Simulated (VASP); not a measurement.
VASP runs on Ru3C (a trial cell in the D03 structure, space group Fm-3m) share one base input (PBE GGA, plane waves, VASP's PBE PAW potentials (set 64)) and change the settings named in each case.

**INCAR**
```
ALGO=Normal
EDIFF=1E-6
ENCUT=520
GGA=PE
ISIF=2
ISMEAR=0
LASPH=.TRUE.
LCHARG=.FALSE.
LMAXMIX=4
LREAL=.FALSE.
LWAVE=.FALSE.
NELM=100
PREC=Accurate
SIGMA=0.05
SYSTEM=Ru3C
```

POSCAR:
```
Ru3C
4.4544880
  0.0000000000   0.7071068549   0.7071068549
  0.7071068549   0.0000000000   0.7071068549
  0.7071068549   0.7071068549   0.0000000000
C Ru
1 3
Cart
  0.0000000000   0.0000000000   0.0000000000
  0.7071068549   0.7071068549   0.7071068549
  0.3535534275   0.3535534275   0.3535534275
  1.0606602824   1.0606602824   1.0606602824
```

KPOINTS:
```
kpoints
0
Gamma
6 6 6
0 0 0
```

POTCAR, in this order: C Ru_pv (PBE.64 set). Program: vasp_std.

```
change        pressure (GPa)  electronic steps
------------  --------------  ----------------
base run              -36.10                14
EDIFF = 1E-2          -34.27                10
EDIFF = 1E-3          -35.96                11
EDIFF = 1E-4          -36.27                12
EDIFF = 1E-5          -36.10                13
EDIFF = 1E-8          -36.10                18
```

The pressure settles at -36.10 GPa from EDIFF = 1E-5 on. With looser thresholds the run stops before the stress has converged.

Left out are runs that ran out of time, are held back, or changed the cell or the kind of run, fixed moments of cells without a moment, rows past the twelfth, gaps on odd meshes, pressures of charged cells and columns that move by less than the noise.

The structure was generated: Ru3C was put into the D03 type (Fm-3m), which need not be its known phase. The cell was not relaxed at this level.
